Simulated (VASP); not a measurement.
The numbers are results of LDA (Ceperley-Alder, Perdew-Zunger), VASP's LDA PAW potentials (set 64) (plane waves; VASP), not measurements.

VASP input:

### INCAR
```
SYSTEM = TlBr
PREC = Accurate
ENCUT = 500
EDIFF = 1E-6
NELM = 100
ALGO = Normal
LREAL = .FALSE.
LASPH = .TRUE.
ISMEAR = 0
SIGMA = 0.05
LMAXMIX = 4
LWAVE = .FALSE.
LCHARG = .FALSE.
IBRION = 2
ISIF = 3
NSW = 40
EDIFFG = -0.02
PSTRESS = 200
```

**KPOINTS**
```
K-points
0
G
  7 7 7
0 0 0
```

### POSCAR
```
TlBr
1.0
  3.6108496791   0.0000000000   0.0000000000
  0.0000000000   3.6108496791   0.0000000000
  0.0000000000   0.0000000000   3.6108496791
Tl Br
1 1
Direct
  0.0000000000   0.0000000000   0.0000000000
  0.5000000000   0.5000000000   0.5000000000
```

POTCAR, in this order: Tl_d Br (LDA.64 set). Program: vasp_std.

What VASP printed:

File OSZICAR:
```
       N       E                     dE             d eps       ncg     rms          rms(c)
DAV:   1     0.923275551641E+02    0.92328E+02   -0.10309E+04   600   0.126E+03
DAV:   2    -0.355128865973E+01   -0.95879E+02   -0.93607E+02   710   0.257E+02
DAV:   3    -0.641934816627E+01   -0.28681E+01   -0.28654E+01   632   0.403E+01
DAV:   4    -0.643316527409E+01   -0.13817E-01   -0.13817E-01   638   0.331E+00
DAV:   5    -0.643328406504E+01   -0.11879E-03   -0.11879E-03   632   0.298E-01    0.622E+00
DAV:   6    -0.631853408300E+01    0.11475E+00   -0.20875E-01   596   0.325E+00    0.388E+00
DAV:   7    -0.630775680287E+01    0.10777E-01   -0.79104E-02   626   0.175E+00    0.120E+00
DAV:   8    -0.630636282431E+01    0.13940E-02   -0.11832E-02   572   0.849E-01    0.850E-02
DAV:   9    -0.630630941559E+01    0.53409E-04   -0.55323E-04   650   0.205E-01    0.387E-02
DAV:  10    -0.630631654311E+01   -0.71275E-05   -0.10307E-04   584   0.752E-02    0.140E-02
DAV:  11    -0.630631202561E+01    0.45175E-05   -0.34093E-05   598   0.467E-02    0.519E-03
DAV:  12    -0.630631200699E+01    0.18619E-07   -0.17702E-06   452   0.111E-02
   1 F= -.42942095E+00 E0= -.42942095E+00  d E =-.429421E+00
       N       E                     dE             d eps       ncg     rms          rms(c)
DAV:   1    -0.142886376476E+02   -0.79823E+01   -0.16176E+02   566   0.113E+02    0.199E+01
DAV:   2    -0.601307142842E+01    0.82756E+01   -0.20413E+01   566   0.537E+01    0.575E+00
DAV:   3    -0.507505611039E+01    0.93802E+00   -0.26664E+00   578   0.165E+01    0.254E+00
DAV:   4    -0.505434671212E+01    0.20709E-01   -0.92915E-02   614   0.286E+00    0.150E+00
DAV:   5    -0.505201607455E+01    0.23306E-02   -0.16203E-02   608   0.117E+00    0.409E-01
DAV:   6    -0.505266714142E+01   -0.65107E-03   -0.15456E-03   650   0.350E-01    0.122E-01
DAV:   7    -0.505264899430E+01    0.18147E-04   -0.55550E-05   614   0.585E-02    0.310E-02
DAV:   8    -0.505264998852E+01   -0.99421E-06   -0.27209E-06   576   0.189E-02
   2 F= -.33979591E+00 E0= -.33908111E+00  d E =0.896250E-01
       N       E                     dE             d eps       ncg     rms          rms(c)
DAV:   1    -0.843403479356E+01   -0.33814E+01   -0.50301E+01   572   0.719E+01    0.938E+00
DAV:   2    -0.630017288094E+01    0.21339E+01   -0.36730E+00   560   0.178E+01    0.392E+00
DAV:   3    -0.592266199859E+01    0.37751E+00   -0.12121E+00   572   0.102E+01    0.337E+00
DAV:   4    -0.591272925353E+01    0.99327E-02   -0.25037E-02   578   0.140E+00    0.885E-01
DAV:   5    -0.591062239044E+01    0.21069E-02   -0.94191E-03   632   0.100E+00    0.110E-01
DAV:   6    -0.591056250471E+01    0.59886E-04   -0.28247E-04   608   0.148E-01    0.467E-02
DAV:   7    -0.591056015565E+01    0.23491E-05   -0.10294E-05   620   0.273E-02    0.147E-02
DAV:   8    -0.591055894434E+01    0.12113E-05   -0.54814E-06   590   0.256E-02    0.228E-03
DAV:   9    -0.591055889361E+01    0.50729E-07   -0.34984E-07   316   0.651E-03
   3 F= -.58372575E+00 E0= -.58372575E+00  d E =-.154305E+00
       N       E                     dE             d eps       ncg     rms          rms(c)
DAV:   1    -0.589618243271E+01    0.14377E-01   -0.31376E-02   584   0.168E+00    0.229E-01
DAV:   2    -0.589477164187E+01    0.14108E-02   -0.27182E-03   572   0.506E-01    0.879E-02
DAV:   3    -0.589455242183E+01    0.21922E-03   -0.79699E-04   584   0.266E-01    0.647E-02
DAV:   4    -0.589454853023E+01    0.38916E-05   -0.19618E-05   590   0.386E-02    0.149E-02
DAV:   5    -0.589454804837E+01    0.48186E-06   -0.35746E-06   512   0.199E-02
   4 F= -.58390926E+00 E0= -.58390926E+00  d E =-.154488E+00
```

File OUTCAR:
```
------------------------ aborting loop because EDIFF is reached ----------------------------------------
  FORCE on cell =-STRESS in cart. coord.  units (eV):
  Direction    XX          YY          ZZ          XY          YZ          ZX
  --------------------------------------------------------------------------------------
  Total        5.3020475      5.3020475      5.3020475     -0.0000000      0.0000000      0.0000000
  in kB      199.6764487    199.6764487    199.6764487     -0.0000000      0.0000000      0.0000000
  external PRESSURE =      -0.3235513 kB  Pullay stress =     200.0000000 kB
  volume of cell :       42.54
      direct lattice vectors                 reciprocal lattice vectors
     3.490940525  0.000000000  0.000000000     0.286455754  0.000000000  0.000000000
    -0.000000000  3.490940525  0.000000000     0.000000000  0.286455754  0.000000000
    -0.000000000  0.000000000  3.490940525    -0.000000000 -0.000000000  0.286455754
  FREE ENERGIE OF THE ION-ELECTRON SYSTEM (eV)
  ---------------------------------------------------
  free  energy   TOTEN  =        -5.8945480484 eV

  energy  without entropy=       -5.8945480484  energy(sigma->0) =       -5.89454805
  enthalpy is  TOTEN    =        -0.5839092649 eV   P V=        5.3106387835

 reached required accuracy - stopping structural energy minimisation
```
(Selected blocks of OUTCAR.)

### CONTCAR
```
TlBr
   1.00000000000000
     3.4909405251520358    0.0000000000000000    0.0000000000000000
    -0.0000000000000000    3.4909405251520358    0.0000000000000000
    -0.0000000000000000    0.0000000000000000    3.4909405251520358
  Tl              Br
     1     1
Direct
     0.0000000000000000    0.0000000000000000    0.0000000000000000
     0.5000000000000000    0.5000000000000000    0.5000000000000000
```

### OUTCAR
```
 val. band max:        7.1479718193   @ k =   0.4286   0.0000   0.0000

 cond. band min:       7.8385962980   @ k =   0.4286   0.4286   0.4286


 Fermi energy:         7.4554915099

 k-point     1 :       0.0000    0.0000    0.0000
  band No.  band energies     occupation
      1      -9.3097      2.00000
      2      -4.0186      2.00000
      3      -4.0186      2.00000
      4      -3.4710      2.00000
      5      -3.4710      2.00000
      6      -3.4710      2.00000
      7       1.8100      2.00000
      8       4.1759      2.00000
      9       4.1759      2.00000
     10       4.1759      2.00000
     11      13.0733      0.00000
     12      13.0733      0.00000
     13      16.2412      0.00000
     14      16.2412      0.00000

 k-point     2 :       0.1429    0.0000    0.0000
  band No.  band energies     occupation
      1      -9.1808      2.00000
      2      -4.0088      2.00000
      3      -3.9544      2.00000
      4      -3.5213      2.00000
      5      -3.5213      2.00000
      6      -3.4669      2.00000
      7       0.9921      2.00000
      8       4.3761      2.00000
      9       4.3761      2.00000
     10       4.7784      2.00000
     11      13.0829      0.00000
     12      13.1342      0.00000
     13      15.4272      0.00000
     14      15.4272      0.00000

 k-point     3 :       0.2857    0.0000    0.0000
  band No.  band energies     occupation
      1      -8.8583      2.00000
      2      -3.9868      2.00000
      3      -3.8433      2.00000
      4      -3.6301      2.00000
      5      -3.6301      2.00000
      6      -3.4576      2.00000
      7      -0.2612      2.00000
      8       4.8678      2.00000
      9       4.8678      2.00000
     10       5.8186      2.00000
     11      11.2287      0.00000
     12      13.2914      0.00000
     13      13.8908      0.00000
     14      13.8908      0.00000

 k-point     4 :       0.4286    0.0000    0.0000
  band No.  band energies     occupation
...
```

Energy and stress use the plane-wave basis of the starting cell. Unless said otherwise, spin-orbit coupling is left out, though it shifts the bands of the heavy elements here.

The compound is TlBr in the CsCl type structure. This run relaxes it under an external pressure of 20 GPa. Symmetry was kept, so distortions that lower it aren't found.
